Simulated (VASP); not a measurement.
Method: PBEsol GGA, VASP's PBE PAW potentials (set 64) (plane waves; VASP).

A VASP calculation is set up with these files.

File POSCAR:
```
Mg atom
1
   12.0000000000     0.0000000000     0.0000000000
    0.0000000000    12.5000000000     0.0000000000
    0.0000000000     0.0000000000    13.0000000000
Mg
1
Direct
  0.0000000000   0.0000000000   0.0000000000
```

INCAR:
```
! general
SYSTEM  = Mg atom
PREC    = Normal
ENCUT   = 520
LREAL   = F
LASPH   = T
ISYM    = 0

! electronic loop
EDIFF   = 1E-6
NELM    = 200
ALGO    = All

! smearing
ISMEAR  = 0
SIGMA   = 0.01

! functional
GGA     = PS

! spin
ISPIN   = 2
MAGMOM  = 0
NUPDOWN = 0

! output
LWAVE   = F
LCHARG  = F
LORBIT  = 10
```

**KPOINTS**
```
Automatic mesh
0
Gamma
1 1 1
0 0 0
```

POTCAR, in this order: Mg (PBE.64 set). Program: vasp_gam. Read from the step before: WAVECAR.

The run wrote:

File OSZICAR:
```
       N       E                     dE             d eps       ncg     rms           ort
SDA:   1    -0.129663567817E-02   -0.12966E-02    0.00000E+00     5   0.230E-02   0.000E+00
CGA:   2    -0.200124861763E-02   -0.70461E-03   -0.70302E-03     5   0.554E-04   0.151E-04
CGA:   3    -0.202468869860E-02   -0.23440E-04   -0.23573E-04     5   0.432E-05  -0.620E-06
CGA:   4    -0.202630509584E-02   -0.16164E-05   -0.16361E-05     5   0.438E-06  -0.130E-06
CGA:   5    -0.202650328792E-02   -0.19819E-06   -0.19377E-06     5   0.802E-07   0.211E-07
   1 F= -.20265033E-02 E0= -.20265033E-02  d E =-.261650E-15  mag=    -0.0000
```

### OUTCAR
```
------------------------ aborting loop because EDIFF is reached ----------------------------------------
  FORCE on cell =-STRESS in cart. coord.  units (eV):
  Direction    XX          YY          ZZ          XY          YZ          ZX
  --------------------------------------------------------------------------------------
  Total       -0.0034255     -0.0019756     -0.0011723      0.0000000     -0.0000001     -0.0000000
  in kB       -0.0028145     -0.0016233     -0.0009632      0.0000000     -0.0000001     -0.0000000
  external PRESSURE =      -0.0018003 kB  Pullay stress =       0.0000000 kB
  volume of cell :     1950.00
      direct lattice vectors                 reciprocal lattice vectors
    12.000000000  0.000000000  0.000000000     0.083333333  0.000000000  0.000000000
     0.000000000 12.500000000  0.000000000     0.000000000  0.080000000  0.000000000
     0.000000000  0.000000000 13.000000000     0.000000000  0.000000000  0.076923077
 POSITION                                       TOTAL-FORCE (eV/Angst)
 -----------------------------------------------------------------------------------
      0.00000      0.00000      0.00000        -0.000000      0.000000      0.000000
 -----------------------------------------------------------------------------------
    total drift:                               -0.000000      0.000000      0.000000
  FREE ENERGIE OF THE ION-ELECTRON SYSTEM (eV)
  ---------------------------------------------------
  free  energy   TOTEN  =        -0.0020265033 eV

  energy  without entropy=       -0.0020265033  energy(sigma->0) =       -0.00202650

 total charge

# of ion       s       p       d       tot
------------------------------------------
    1        0.356   0.000   0.000   0.356

 magnetization (x)

# of ion       s       p       d       tot
------------------------------------------
    1       -0.000   0.000   0.000  -0.000
```
(Selected blocks of OUTCAR.)

The atom is in its closed-shell 3s² ground state, with no moment.

The cell is a free atom in a box.
